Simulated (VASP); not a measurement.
Level of theory: PBE GGA, VASP's PBE PAW potentials (set 64) (plane waves; VASP).

A VASP calculation is set up with these files.

**POSCAR**
```
InSb
4.5820520
  0.0000000000   0.7071067722   0.7071067722
  0.7071067722   0.0000000000   0.7071067722
  0.7071067722   0.7071067722   0.0000000000
In Sb
1 1
Cartesian
  0.0000000000   0.0000000000   0.0000000000
  0.3535533861   0.3535533861   0.3535533861
```

KPOINTS:
```
K-points
0
gamma
6 6 6
```

INCAR:
```
ALGO  =  Normal
EDIFF  =  1E-6
ENCUT  =  400
GGA  =  PE
ISIF  =  2
ISMEAR  =  0
LASPH  =  .True.
LCHARG  =  .False.
LMAXMIX  =  4
LREAL  =  .False.
LWAVE  =  .False.
NELECT  =  17.98
NELM  =  100
PREC  =  Accurate
SIGMA  =  0.05
SYSTEM  =  InSb
```

POTCAR, in this order: In_d Sb (PBE.64 set). Program: vasp_std.

The resulting files:

OSZICAR:
```
       N       E                     dE             d eps       ncg     rms          rms(c)
DAV:   1     0.101998159053E+03    0.10200E+03   -0.65938E+03   416   0.105E+03
DAV:   2    -0.149108118391E+00   -0.10215E+03   -0.10016E+03   441   0.292E+02
DAV:   3    -0.690986004577E+01   -0.67608E+01   -0.66087E+01   536   0.811E+01
DAV:   4    -0.708792962814E+01   -0.17807E+00   -0.17801E+00   536   0.161E+01
DAV:   5    -0.709271752074E+01   -0.47879E-02   -0.47878E-02   561   0.204E+00    0.418E+00
DAV:   6    -0.699851553124E+01    0.94202E-01   -0.17736E-01   567   0.743E+00    0.243E+00
DAV:   7    -0.698485789501E+01    0.13658E-01   -0.75912E-02   550   0.298E+00    0.641E-01
DAV:   8    -0.698590073830E+01   -0.10428E-02   -0.79278E-03   545   0.121E+00    0.271E-01
DAV:   9    -0.698651372401E+01   -0.61299E-03   -0.88403E-04   471   0.263E-01    0.841E-02
DAV:  10    -0.698659855112E+01   -0.84827E-04   -0.71015E-05   524   0.808E-02    0.344E-02
DAV:  11    -0.698664312474E+01   -0.44574E-04   -0.79679E-05   441   0.728E-02    0.184E-02
DAV:  12    -0.698664386723E+01   -0.74249E-06   -0.90617E-07   369   0.887E-03
   1 F= -.69866439E+01 E0= -.69866040E+01  d E =-.796835E-04
```

File OUTCAR:
```
------------------------ aborting loop because EDIFF is reached ----------------------------------------
  FORCE on cell =-STRESS in cart. coord.  units (eV):
  Direction    XX          YY          ZZ          XY          YZ          ZX
  --------------------------------------------------------------------------------------
  Total        1.1114011      1.1114011      1.1114011     -0.0000000      0.0000000      0.0000000
  in kB       26.1767903     26.1767903     26.1767903     -0.0000000      0.0000000      0.0000000
  external PRESSURE =      26.1767903 kB  Pullay stress =       0.0000000 kB
  volume of cell :       68.02
      direct lattice vectors                 reciprocal lattice vectors
     0.000000000  3.240000000  3.240000000    -0.154320988  0.154320988  0.154320988
     3.240000000  0.000000000  3.240000000     0.154320988 -0.154320988  0.154320988
     3.240000000  3.240000000  0.000000000     0.154320988  0.154320988 -0.154320988
  FREE ENERGIE OF THE ION-ELECTRON SYSTEM (eV)
  ---------------------------------------------------
  free  energy   TOTEN  =        -6.9866438672 eV

  energy  without entropy=       -6.9865641837  energy(sigma->0) =       -6.98660403
```
(Selected blocks of OUTCAR.)

OUTCAR:
```
 val. band max:        4.9114787618   @ k =   0.0000   0.0000   0.0000

 cond. band min:       5.1029875462   @ k =   0.0000   0.0000   0.0000


 Fermi energy:         4.9466365465

 k-point     1 :       0.0000    0.0000    0.0000
  band No.  band energies     occupation
      1      -9.5054      2.00000
      2      -9.5054      2.00000
      3      -9.5054      2.00000
      4      -9.4204      2.00000
      5      -9.4204      2.00000
      6      -5.6111      2.00000
      7       4.9115      1.67998
      8       5.1030      0.00001
      9       5.1030      0.00001
     10       5.1030      0.00001
     11       8.0664      0.00000
     12       8.0664      0.00000
     13       8.0665      0.00000

 k-point     2 :       0.1667    0.0000    0.0000
  band No.  band energies     occupation
      1      -9.5174      2.00000
      2      -9.5000      2.00000
      3      -9.5000      2.00000
      4      -9.4207      2.00000
      5      -9.4207      2.00000
      6      -5.3624      2.00000
      7       2.6422      2.00000
      8       4.7681      2.00000
      9       4.7681      2.00000
     10       6.0871      0.00000
     11       8.5199      0.00000
     12       8.5199      0.00000
     13       8.8289      0.00000

 k-point     3 :       0.3333    0.0000    0.0000
  band No.  band energies     occupation
      1      -9.5410      2.00000
      2      -9.4905      2.00000
      3      -9.4905      2.00000
      4      -9.4198      2.00000
      5      -9.4198      2.00000
      6      -4.7189      2.00000
      7       0.4907      2.00000
      8       4.2878      2.00000
      9       4.2878      2.00000
     10       5.8046      0.00000
     11       8.9235      0.00000
     12       8.9235      0.00000
     13      10.9191      0.00000

 k-point     4 :       0.5000    0.0000    0.0000
  band No.  band energies     occupation
      1      -9.5525      2.00000
      2      -9.4866      2.00000
      3      -9.4866      2.00000
...
```

The cell is charged (0.02 electrons are missing), with a uniform compensating background. On this 6×6×6 mesh the missing charge is all taken from Γ, where bands 8 to 10 are left empty. The "val. band max" and "cond. band min" lines are therefore no band gap of InSb: the run is metallic. Unless said otherwise, spin-orbit coupling is left out, though it shifts the bands of the heavy elements here.

The compound is InSb in the zinc blende structure. The cell was not relaxed at this level. The run is one of a series of settings (NELECT = 17.98 against the base run), some of them coarse on purpose.
